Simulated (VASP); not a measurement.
Consider the following.

```
WO3
1.0
    3.80773     0.00000     0.00000
    0.00000     3.80773     0.00000
    0.00000     0.00000     3.80773
W O
1 3
Direct
  0.00000   0.00000   0.00000
  0.00000   0.00000   0.50000
  0.50000   0.00000   0.00000
  0.00000   0.50000   0.00000
```

Method: r2SCAN meta-GGA, VASP's PBE PAW potentials (set 64) (plane waves; VASP). Settings: 520 eV cut-off, 7×7×7 Γ-centred mesh, tetrahedra with Blöchl corrections, potentials W_sv O.

Unless said otherwise, spin-orbit coupling is left out, though it shifts the bands of the heavy elements here.

**Question.** Give the energies of bands 8 to 19 at the high-symmetry points, in eV from the valence-band maximum.

**Answer.** 
| band | Γ | X | M | R |
|---|---|---|---|---|
| 8 | -3.23 | -7.27 | -7.46 | -7.45 |
| 9 | -3.23 | -3.57 | -7.01 | -7.45 |
| 10 | -3.23 | -3.57 | -5.57 | -6.70 |
| 11 | -1.23 | -2.81 | -3.52 | -5.47 |
| 12 | -1.23 | -2.81 | -3.52 | -5.47 |
| 13 | -1.23 | -2.52 | -2.37 | -5.47 |
| 14 | -1.12 | -1.52 | -1.97 | 0.00 |
| 15 | -1.12 | -1.14 | -1.97 | 0.00 |
| 16 | -1.12 | -1.14 | -0.01 | 0.00 |
| 17 | 0.91 | 0.97 | 4.42 | 5.82 |
| 18 | 0.91 | 4.39 | 4.42 | 5.82 |
| 19 | 0.91 | 4.39 | 5.79 | 5.82 |

The gap is indirect, 0.91 eV, from the valence maximum at R to the conduction minimum at Γ.

The structure comes from a computed database's WO3 entry (Pm-3m); how it stands against other phases isn't given here. It was relaxed first.
